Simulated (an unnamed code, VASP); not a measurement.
# Al: VASP beside the unnamed code, part 2 of 3

One calculation is typed for both programs; each brings its own data sets. How far apart do they land? The cell is taken from a series of runs on this material, whose earlier steps may have relaxed, scaled, displaced or heated it; both programs get it as it stands.

VASP 6.6.1 and the unnamed code.

So far: The structure; VASP: zone-centre phonons, LDA.

## 2. VASP: zone-centre phonons, LDA (continued)

Level of this step: LDA; plane waves and PAW (Al) (VASP).

From OUTCAR (step 2):

```text
ion  position               nearest neighbor table
   1  0.000  0.000  0.161-   2 2.85   2 2.85   2 2.85   2 2.85
   2  0.500  0.500  0.213-   3 2.81   3 2.81   3 2.81   3 2.81   1 2.85   1 2.85   1 2.85   1 2.85

  LATTYP: Found a simple tetragonal cell.
 ALAT       =     2.7491078625
 C/A-ratio  =    14.5356291271

 Subroutine GETGRP returns: Found 16 space group operations
 (whereof  8 operations were pure point group operations)

The static configuration has the point symmetry C_4v.
 The point group associated with its full space group is D_4h.

 Found     28 irreducible k-points:

   k-points           NKPTS =     28   k-points in BZ     NKDIM =     28   number of bands    NBANDS=     13

   dimension x,y,z NGX =    20 NGY =   20 NGZ =  294
   dimension x,y,z NGXF=    40 NGYF=   40 NGZF=  588

   ENCUT  =  500.0 eV  36.75 Ry    6.06 a.u.   5.01  5.01 72.86*2*pi/ulx,y,z

   NELECT =      15.0000    total number of electrons

 k-points in reciprocal lattice and weights: Automatic mesh
   0.00000000  0.00000000  0.00000000       0.007
   0.08333333  0.00000000  0.00000000       0.028
   0.16666667  0.00000000  0.00000000       0.028
   0.25000000  0.00000000  0.00000000       0.028
   0.33333333  0.00000000  0.00000000       0.028
   0.41666667  0.00000000  0.00000000       0.028
   0.50000000  0.00000000  0.00000000       0.014
   0.08333333  0.08333333  0.00000000       0.028
   0.16666667  0.08333333  0.00000000       0.056
[...]
0.50000000  0.41666667  0.00000000       0.028
   0.50000000  0.50000000  0.00000000       0.007

 average (electrostatic) potential at core
       1 -79.6346       2 -79.6599       3 -79.5620       4 -79.6599       5 -79.6346

  Total        0.0408407      0.0408407      0.0243238      0.0000000     -0.0000000     -0.0000000
  in kB        0.2166678      0.2166678      0.1290424      0.0000000     -0.0000000     -0.0000000
  external PRESSURE =       0.1874593 kB  Pullay stress =       0.0000000 kB

  energy-cutoff  :      500.00
  volume of cell :      302.00
      direct lattice vectors                 reciprocal lattice vectors
     1.943912812  1.943912812  0.000000000     0.257213182  0.257213182  0.000000000
    -1.943912812  1.943912812  0.000000000    -0.257213182  0.257213182  0.000000000
     0.000000000  0.000000000 39.960012320     0.000000000  0.000000000  0.025025017

 POSITION                                       TOTAL-FORCE (eV/Angst)
 -----------------------------------------------------------------------------------
      0.00000      0.00000      6.42327        -0.000000     -0.000000     -0.002488
      0.00000      1.94391      8.51068        -0.000000     -0.000000     -0.001983
      0.00000      0.00000     10.54000        -0.000000     -0.000000      0.000000
      0.00000      1.94391     12.56932         0.000000      0.000000      0.001983
      0.00000      0.00000     14.65673         0.000000     -0.000000      0.002488
 -----------------------------------------------------------------------------------
    total drift:                                0.000000      0.000000     -0.000007

 Eigenvectors and eigenvalues of the dynamical matrix
 ----------------------------------------------------

   1 f  =    9.863040 THz    61.971307 2PiTHz  328.995594 cm-1    40.790237 meV
             X         Y         Z           dx          dy          dz
      0.000000  0.000000  6.423272    -0.000000    0.000000   -0.205627
      0.000000  1.943913  8.510683     0.000000   -0.000000    0.515473
      0.000000  0.000000 10.540000    -0.000000    0.000000   -0.619685
      0.000000  1.943913 12.569317     0.000000   -0.000000    0.515473
      0.000000  0.000000 14.656728    -0.000000    0.000000   -0.205627

   2 f  =    8.350949 THz    52.470558 2PiTHz  278.557666 cm-1    34.536733 meV
             X         Y         Z           dx          dy          dz
      0.000000  0.000000  6.423272    -0.000000   -0.000000   -0.362579
      0.000000  1.943913  8.510683     0.000000    0.000000    0.607072
      0.000000  0.000000 10.540000    -0.000000   -0.000000   -0.000000
      0.000000  1.943913 12.569317     0.000000    0.000000   -0.607072
      0.000000  0.000000 14.656728    -0.000000   -0.000000    0.362579

   3 f  =    5.763645 THz    36.214049 2PiTHz  192.254499 cm-1    23.836509 meV
             X         Y         Z           dx          dy          dz
      0.000000  0.000000  6.423272    -0.060700   -0.188639    0.000000
      0.000000  1.943913  8.510683     0.157053    0.488079    0.000000
      0.000000  0.000000 10.540000    -0.192681   -0.598801   -0.000000
      0.000000  1.943913 12.569317     0.157053    0.488079   -0.000000
      0.000000  0.000000 14.656728    -0.060700   -0.188639   -0.000000

   4 f  =    5.763645 THz    36.214049 2PiTHz  192.254499 cm-1    23.836509 meV
             X         Y         Z           dx          dy          dz
      0.000000  0.000000  6.423272    -0.188639    0.060700    0.000000
      0.000000  1.943913  8.510683     0.488079   -0.157053   -0.000000
      0.000000  0.000000 10.540000    -0.598801    0.192681   -0.000000
      0.000000  1.943913 12.569317     0.488079   -0.157053    0.000000
      0.000000  0.000000 14.656728    -0.188639    0.060700    0.000000

   5 f  =    5.572207 THz    35.011210 2PiTHz  185.868825 cm-1    23.044787 meV
             X         Y         Z           dx          dy          dz
      0.000000  0.000000  6.423272    -0.000000   -0.000000   -0.507716
      0.000000  1.943913  8.510683     0.000000    0.000000    0.185114
      0.000000  0.000000 10.540000    -0.000000   -0.000000    0.644914
      0.000000  1.943913 12.569317     0.000000   -0.000000    0.185114
      0.000000  0.000000 14.656728     0.000000   -0.000000   -0.507716

   6 f  =    4.635899 THz    29.128213 2PiTHz  154.636946 cm-1    19.172529 meV
             X         Y         Z           dx          dy          dz
      0.000000  0.000000  6.423272    -0.128271   -0.327207   -0.000000
      0.000000  1.943913  8.510683     0.223942    0.571255   -0.000000
      0.000000  0.000000 10.540000    -0.000000    0.000000    0.000000
      0.000000  1.943913 12.569317    -0.223942   -0.571255    0.000000
      0.000000  0.000000 14.656728     0.128271    0.327207    0.000000

   7 f  =    4.635899 THz    29.128213 2PiTHz  154.636946 cm-1    19.172529 meV
             X         Y         Z           dx          dy          dz
      0.000000  0.000000  6.423272    -0.327207    0.128271    0.000000
      0.000000  1.943913  8.510683     0.571255   -0.223942    0.000000
      0.000000  0.000000 10.540000     0.000000    0.000000   -0.000000
      0.000000  1.943913 12.569317    -0.571255    0.223942   -0.000000
      0.000000  0.000000 14.656728     0.327207   -0.128271   -0.000000

   8 f  =    3.856435 THz    24.230697 2PiTHz  128.636834 cm-1    15.948928 meV
             X         Y         Z           dx          dy          dz
      0.000000  0.000000  6.423272    -0.000000   -0.000000    0.607072
      0.000000  1.943913  8.510683     0.000000    0.000000    0.362579
      0.000000  0.000000 10.540000     0.000000    0.000000   -0.000000
      0.000000  1.943913 12.569317    -0.000000   -0.000000   -0.362579
      0.000000  0.000000 14.656728    -0.000000   -0.000000   -0.607072

   9 f  =    3.204751 THz    20.136042 2PiTHz  106.898977 cm-1    13.253778 meV
             X         Y         Z           dx          dy          dz
      0.000000  0.000000  6.423272     0.509383   -0.036483    0.000000
      0.000000  1.943913  8.510683    -0.192124    0.013760    0.000000
      0.000000  0.000000 10.540000    -0.634138    0.045418    0.000000
      0.000000  1.943913 12.569317    -0.192124    0.013760   -0.000000
      0.000000  0.000000 14.656728     0.509383   -0.036483   -0.000000

  10 f  =    3.204751 THz    20.136042 2PiTHz  106.898977 cm-1    13.253778 meV
             X         Y         Z           dx          dy          dz
      0.000000  0.000000  6.423272     0.036483    0.509383    0.000000
      0.000000  1.943913  8.510683    -0.013760   -0.192124    0.000000
      0.000000  0.000000 10.540000    -0.045418   -0.634138    0.000000
      0.000000  1.943913 12.569317    -0.013760   -0.192124   -0.000000
      0.000000  0.000000 14.656728     0.036483    0.509383   -0.000000

  11 f  =    1.761623 THz    11.068605 2PiTHz   58.761425 cm-1     7.285485 meV
             X         Y         Z           dx          dy          dz
      0.000000  0.000000  6.423272    -0.520196   -0.325390    0.000000
      0.000000  1.943913  8.510683    -0.297961   -0.186379    0.000000
      0.000000  0.000000 10.540000     0.000000    0.000000    0.000000
      0.000000  1.943913 12.569317     0.297961    0.186379    0.000000
      0.000000  0.000000 14.656728     0.520196    0.325390    0.000000

  12 f  =    1.761623 THz    11.068605 2PiTHz   58.761425 cm-1     7.285485 meV
             X         Y         Z           dx          dy          dz
      0.000000  0.000000  6.423272    -0.325390    0.520196   -0.000000
      0.000000  1.943913  8.510683    -0.186379    0.297961   -0.000000
      0.000000  0.000000 10.540000     0.000000   -0.000000   -0.000000
      0.000000  1.943913 12.569317     0.186379   -0.297961   -0.000000
      0.000000  0.000000 14.656728     0.325390   -0.520196   -0.000000

  13 f/i=    0.000588 THz     0.003696 2PiTHz    0.019623 cm-1     0.002433 meV
             X         Y         Z           dx          dy          dz
      0.000000  0.000000  6.423272     0.445527    0.037870    0.000000
      0.000000  1.943913  8.510683     0.445621    0.037878    0.000000
      0.000000  0.000000 10.540000     0.445738    0.037888    0.000000
      0.000000  1.943913 12.569317     0.445621    0.037878    0.000000
      0.000000  0.000000 14.656728     0.445527    0.037870    0.000000

  14 f/i=    0.000588 THz     0.003696 2PiTHz    0.019623 cm-1     0.002433 meV
             X         Y         Z           dx          dy          dz
      0.000000  0.000000  6.423272    -0.037870    0.445527    0.000000
      0.000000  1.943913  8.510683    -0.037878    0.445621    0.000000
      0.000000  0.000000 10.540000    -0.037888    0.445738    0.000000
      0.000000  1.943913 12.569317    -0.037878    0.445621    0.000000
      0.000000  0.000000 14.656728    -0.037870    0.445527    0.000000

  15 f/i=    0.000727 THz     0.004568 2PiTHz    0.024248 cm-1     0.003006 meV
             X         Y         Z           dx          dy          dz
      0.000000  0.000000  6.423272    -0.000000    0.000000   -0.447148
      0.000000  1.943913  8.510683    -0.000000    0.000000   -0.447236
      0.000000  0.000000 10.540000    -0.000000    0.000000   -0.447300
      0.000000  1.943913 12.569317    -0.000000    0.000000   -0.447236
      0.000000  0.000000 14.656728    -0.000000    0.000000   -0.447148

 ELASTIC MODULI CONTR FROM IONIC RELAXATION (kBar)
 Direction    XX          YY          ZZ          XY          YZ          ZX
 --------------------------------------------------------------------------------
 XX          -6.4966     -6.4966    -49.2648      0.0000     -0.0000      0.0000
 YY          -6.4966     -6.4966    -49.2648      0.0000     -0.0000      0.0000
 ZZ         -49.2648    -49.2648   -374.7715      0.0000     -0.0000      0.0000
 XY           0.0000      0.0000      0.0000      0.0000      0.0000      0.0000
 YZ          -0.0000     -0.0000     -0.0000      0.0000    -44.6230     -0.0000
 ZX           0.0000      0.0000      0.0000      0.0000     -0.0000    -79.1100
 --------------------------------------------------------------------------------
```

(Part 2 of 3 ends here.)

[Lines on the potential files, build, host, timing and source positions are cut from VASP's logs without a mark.]

[Logs are printed without paths, hosts, clocks, repeated set-up lines and the standing remarks that a program may print on its own settings, such as how far it seeks lower states.]

[Hosts, paths, dates, database ids (printed as entryN), source tags and the programs' standing remarks are cut or masked in the printed files.]

[VASP runs that did not converge can be left out without a line of their own.]
